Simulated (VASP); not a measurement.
SiC (relaxed from the layered h-BN type structure, space group P6_3/mmc): computed properties

Computed with PBEsol GGA, VASP's PBE PAW potentials (set 64) (plane waves; VASP 6.6.1).

```json
{
  "space_group": "P6_3/mmc (194)",
  "cell": "a = b = 3.168 Å, c = 4.697 Å, α = β = 90.00°, γ = 120.00°",
  "volume_per_atom": "10.21 Å^3/atom",
  "band gap (over mesh and band path)": "none (metal, semimetal or under 0.01 eV)",
  "density": "3.26 g/cm³"
}
```

```cif
data_C2Si2
_chemical_formula_sum 'Si2 C2'
_space_group_name_H-M_alt 'P63/mmc'
_space_group_IT_number 194
_space_group_name_Hall '-P 6c 2c'
_cell_length_a 3.16801
_cell_length_b 3.16801
_cell_length_c 4.69697
_cell_angle_alpha 90.000
_cell_angle_beta 90.000
_cell_angle_gamma 120.000
loop_
_atom_site_label
_atom_site_type_symbol
_atom_site_symmetry_multiplicity
_atom_site_Wyckoff_symbol
_atom_site_fract_x
_atom_site_fract_y
_atom_site_fract_z
_atom_site_occupancy
Si1 Si 2 c 0.33333 0.66667 0.25000 1
C1 C 2 d 0.66667 0.33333 0.25000 1
```

The layers moved together in the relaxation until they bonded: they lie only c/2 apart, with Si directly above and below C, so this is no longer a weakly bound layered crystal.

The structure was generated: SiC was put into the layered h-BN type type (P6_3/mmc), which need not be its known phase. It was relaxed first, which changed the volume by -41 %. Symmetry was kept, so distortions that lower it aren't found.
